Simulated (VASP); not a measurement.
Level of theory: LDA (Ceperley-Alder, Perdew-Zunger), VASP's LDA PAW potentials (set 64) (plane waves; VASP 6.6.1).

VASP ran on this input.

**INCAR**
```
PREC = Accurate
LASPH = T   ! aspherical one-centre terms
LWAVE = F
NELM = 100
SYSTEM = YN
SIGMA = 0.1   ! width (eV)
ISMEAR = 1   ! Methfessel-Paxton
LMAXMIX = 4
EDIFF = 1E-6   ! SCF stop (eV)
EDIFFG = -0.02
LREAL = F
ENCUT = 620   ! plane-wave cut-off (eV)
ISIF = 3
NSW = 40   ! most ionic steps
ALGO = Normal
IBRION = 2
PSTRESS = 300
LCHARG = F
```

File POSCAR:
```
YN
1
    0.0000000000     2.3105193544     2.3105193544
    2.3105193544    -0.0000000000     2.3105193544
    2.3105193544     2.3105193544    -0.0000000000
Y N
1 1
Direct
  0.0000000000   0.0000000000   0.0000000000
  0.5000000000   0.5000000000   0.5000000000
```

### KPOINTS
```
Automatic
0
Gamma
  14 14 14
```

POTCAR, in this order: Y_sv N (LDA.64 set). Program: vasp_std.

The run wrote:

OSZICAR:
```
       N       E                     dE             d eps       ncg     rms          rms(c)
DAV:   1     0.636507979782E+02    0.63651E+02   -0.98486E+03  2496   0.156E+03
DAV:   2    -0.198427273509E+02   -0.83494E+02   -0.76198E+02  3200   0.277E+02
DAV:   3    -0.231678338154E+02   -0.33251E+01   -0.32978E+01  3256   0.482E+01
DAV:   4    -0.232684053754E+02   -0.10057E+00   -0.10051E+00  3080   0.808E+00
DAV:   5    -0.232716074948E+02   -0.32021E-02   -0.32018E-02  3256   0.112E+00    0.456E+01
DAV:   6    -0.197894610352E+02    0.34821E+01   -0.16954E+01  2824   0.329E+01    0.443E+01
DAV:   7    -0.196244416370E+02    0.16502E+00   -0.11742E+00  3144   0.841E+00    0.299E+01
DAV:   8    -0.196101835525E+02    0.14258E-01   -0.20707E-01  3456   0.399E+00    0.669E+00
DAV:   9    -0.196050312328E+02    0.51523E-02   -0.20275E-02  2988   0.118E+00    0.870E-01
DAV:  10    -0.196050477912E+02   -0.16558E-04   -0.11797E-03  3160   0.356E-01    0.472E-01
DAV:  11    -0.196050802621E+02   -0.32471E-04   -0.12427E-04  2912   0.125E-01    0.929E-02
DAV:  12    -0.196050744544E+02    0.58077E-05   -0.15195E-05  3088   0.333E-02    0.352E-02
DAV:  13    -0.196050742538E+02    0.20065E-06   -0.16668E-06  2320   0.122E-02
   1 F= -.14985845E+02 E0= -.14985863E+02  d E =-.149858E+02
```

### OUTCAR
```
------------------------ aborting loop because EDIFF is reached ----------------------------------------
  FORCE on cell =-STRESS in cart. coord.  units (eV):
  Direction    XX          YY          ZZ          XY          YZ          ZX
  --------------------------------------------------------------------------------------
  Total        4.6163767      4.6163767      4.6163767      0.0000000     -0.0000000     -0.0000000
  in kB      299.8147492    299.8147492    299.8147492      0.0000000     -0.0000000     -0.0000000
  external PRESSURE =      -0.1852508 kB  Pullay stress =     300.0000000 kB
  volume of cell :       24.67
      direct lattice vectors                 reciprocal lattice vectors
     0.000000000  2.310519354  2.310519354    -0.216401563  0.216401563  0.216401563
     2.310519354  0.000000000  2.310519354     0.216401563 -0.216401563  0.216401563
     2.310519354  2.310519354  0.000000000     0.216401563  0.216401563 -0.216401563
 POSITION                                       TOTAL-FORCE (eV/Angst)
 -----------------------------------------------------------------------------------
      0.00000      0.00000      0.00000         0.000000     -0.000000      0.000000
      2.31052      2.31052      2.31052        -0.000000      0.000000     -0.000000
 -----------------------------------------------------------------------------------
    total drift:                                0.000000      0.000000      0.000000
  FREE ENERGIE OF THE ION-ELECTRON SYSTEM (eV)
  ---------------------------------------------------
  free  energy   TOTEN  =       -19.6050742538 eV

  energy  without entropy=      -19.6051270300  energy(sigma->0) =      -19.60509185
  enthalpy is  TOTEN    =       -14.9858451762 eV   P V=        4.6192290776

 reached required accuracy - stopping structural energy minimisation
```
(Selected blocks of OUTCAR.)

The compound is YN in the rock salt structure. It was relaxed first under an external pressure of 30 GPa.
